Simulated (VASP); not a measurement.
Calculation: PBE GGA, VASP's PBE PAW potentials (set 64) (plane waves; VASP).

The input files of a VASP run:

INCAR:
```
! general
SYSTEM   =  HfS2
PREC     =  Accurate
ENCUT    =  480   ! plane-wave cut-off (eV)
LREAL    =  .FALSE.
LASPH    =  .TRUE.   ! aspherical one-centre terms

! electronic loop
EDIFF    =  1E-7
NELM     =  100   ! most electronic steps
ALGO     =  Normal
LMAXMIX  =  6   ! l cut-off of mixed one-centre charges

! smearing
ISMEAR   =  0   ! Gaussian
SIGMA    =  0.05

! functional
GGA      =  PE   ! PBE

! ions
IBRION   =  2
NSW      =  40   ! most ionic steps
ISIF     =  3   ! ions, shape and volume
EDIFFG   =  -0.01   ! ionic stop
PSTRESS  =  50

! output
LWAVE    =  .FALSE.
LCHARG   =  .FALSE.
```

**KPOINTS**
```
Automatic mesh
0
Gamma
6 6 4
0 0 0
```

File POSCAR:
```
HfS2
1
    1.7853564341    -3.0923274522     0.0000000000
    1.7853564341     3.0923274522    -0.0000000000
   -0.0000000000     0.0000000000     5.5956196327
Hf S
1 2
Direct
  0.0000000000   0.0000000000   0.0000000000
  0.3333330000   0.6666670000   0.2603197482
  0.6666670000   0.3333330000   0.7396802518
```

POTCAR, in this order: Hf_pv S (PBE.64 set). Program: vasp_std.

What VASP printed:

### OSZICAR
```
       N       E                     dE             d eps       ncg     rms          rms(c)
DAV:   1     0.918990446513E+02    0.91899E+02   -0.10731E+04   728   0.124E+03
DAV:   2    -0.192471134422E+02   -0.11115E+03   -0.10839E+03   916   0.260E+02
DAV:   3    -0.244144696956E+02   -0.51674E+01   -0.51581E+01  1000   0.497E+01
DAV:   4    -0.244713555611E+02   -0.56886E-01   -0.56874E-01   951   0.623E+00
DAV:   5    -0.244725732446E+02   -0.12177E-02   -0.12175E-02  1042   0.822E-01    0.523E+01
DAV:   6    -0.228807391818E+02    0.15918E+01   -0.53705E+00   867   0.117E+01    0.386E+01
DAV:   7    -0.228349555573E+02    0.45784E-01   -0.17384E+00   951   0.838E+00    0.333E+00
DAV:   8    -0.227817183403E+02    0.53237E-01   -0.24690E-01   881   0.330E+00    0.192E+00
DAV:   9    -0.227779660614E+02    0.37523E-02   -0.37045E-02   972   0.118E+00    0.720E-01
DAV:  10    -0.227780443263E+02   -0.78265E-04   -0.27673E-03   972   0.326E-01    0.311E-01
DAV:  11    -0.227781540304E+02   -0.10970E-03   -0.76657E-04   909   0.170E-01    0.415E-01
DAV:  12    -0.227780877138E+02    0.66317E-04   -0.25546E-04   916   0.905E-02    0.795E-02
DAV:  13    -0.227780883875E+02   -0.67375E-06   -0.13051E-05  1023   0.261E-02    0.579E-03
DAV:  14    -0.227780885408E+02   -0.15322E-06   -0.10561E-06   972   0.681E-03    0.243E-03
DAV:  15    -0.227780885446E+02   -0.38306E-08   -0.78049E-08   682   0.209E-03
   1 F= -.20849907E+02 E0= -.20849907E+02  d E =-.208499E+02
```

OUTCAR:
```
------------------------ aborting loop because EDIFF is reached ----------------------------------------
  FORCE on cell =-STRESS in cart. coord.  units (eV):
  Direction    XX          YY          ZZ          XY          YZ          ZX
  --------------------------------------------------------------------------------------
  Total        1.9335387      1.9335379      1.9198420      0.0000000     -0.0000000      0.0000000
  in kB       50.1389057     50.1388862     49.7837358      0.0000000     -0.0000000      0.0000000
  external PRESSURE =       0.0205092 kB  Pullay stress =      50.0000000 kB
  volume of cell :       61.79
      direct lattice vectors                 reciprocal lattice vectors
     1.785356434 -3.092327452  0.000000000     0.280056122 -0.161690509  0.000000000
     1.785356434  3.092327452  0.000000000     0.280056122  0.161690509  0.000000000
     0.000000000  0.000000000  5.595619633     0.000000000  0.000000000  0.178711218
  FREE ENERGIE OF THE ION-ELECTRON SYSTEM (eV)
  ---------------------------------------------------
  free  energy   TOTEN  =       -22.7780885446 eV

  energy  without entropy=      -22.7780885446  energy(sigma->0) =      -22.77808854
  enthalpy is  TOTEN    =       -20.8499066002 eV   P V=        1.9281819444

 reached required accuracy - stopping structural energy minimisation
```
(Selected blocks of OUTCAR.)

Without a dispersion term in the relaxation, distances and binding between the weakly bound layers, chains or molecules are unreliable, and so is what depends on them.

The compound is HfS2 in the 1T layered structure. It was relaxed first under an external pressure of 5 GPa.
